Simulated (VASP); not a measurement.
Method: r2SCAN meta-GGA, VASP's PBE PAW potentials (set 64) (plane waves; VASP 6.6.1).

A VASP calculation is set up with these files.

### INCAR
```
# general
SYSTEM  = SnS2
PREC    = Normal
ENCUT   = 400
LREAL   = .FALSE.
LASPH   = .TRUE.   # aspherical one-centre terms

# electronic loop
EDIFF   = 1E-5   # SCF stop (eV)
NELM    = 100
NELMIN  = 4
ALGO    = Normal
LMAXMIX = 4   # l cut-off of mixed one-centre charges
LMIXTAU = .TRUE.

# smearing
ISMEAR  = 0   # Gaussian
SIGMA   = 0.05

# functional
METAGGA = R2SCAN

# ions
IBRION  = 2
NSW     = 20   # most ionic steps
ISIF    = 2
EDIFFG  = -0.03   # ionic stop

# output
LWAVE   = .FALSE.
LCHARG  = .FALSE.
```

KPOINTS:
```
Automatic
0
gamma
  9 9 5
0 0 0
```

**POSCAR**
```
SnS2
1
    3.6707236977     0.0000000000     0.0000000000
   -1.8353618488     3.1789402531     0.0000000000
    0.0000000000     0.0000000000     6.2471170082
Sn S
1 2
Direct
  0.0000000000   0.0000000000   0.0000000000
  0.3333330000   0.6666670000   0.2500000000
  0.6666670000   0.3333330000   0.7500000000
```

POTCAR, in this order: Sn_d S (PBE.64 set). Program: vasp_std.

### Question
Estimate the energy per atom (σ→0).

### Answer

| Property | Result |
|---|---|
| energy per atom (σ→0) | -14.077 eV/atom |

File OSZICAR:
```
...
DAV:   1    -0.422299511648E+02   -0.44861E-03   -0.14171E-01  1704   0.175E+00    0.135E-01
DAV:   2    -0.422301062954E+02   -0.15513E-03   -0.66430E-03  2353   0.497E-01    0.668E-02
DAV:   3    -0.422304795522E+02   -0.37326E-03   -0.26432E-04  1786   0.143E-01    0.532E-02
DAV:   4    -0.422304635902E+02    0.15962E-04   -0.36827E-05  2241   0.406E-02    0.327E-02
DAV:   5    -0.422304852292E+02   -0.21639E-04   -0.73765E-05  1728   0.734E-02    0.340E-03
DAV:   6    -0.422304987911E+02   -0.13562E-04   -0.22459E-05  1429   0.404E-02    0.751E-03
DAV:   7    -0.422305003086E+02   -0.15175E-05   -0.81663E-07   960   0.783E-03
   4 F= -.42230500E+02 E0= -.42230500E+02  d E =-.109296E+00
```

The compound is SnS2 in the 1T layered structure. This run relaxes the ions in a fixed cell. Symmetry was kept, so distortions that lower it aren't found.
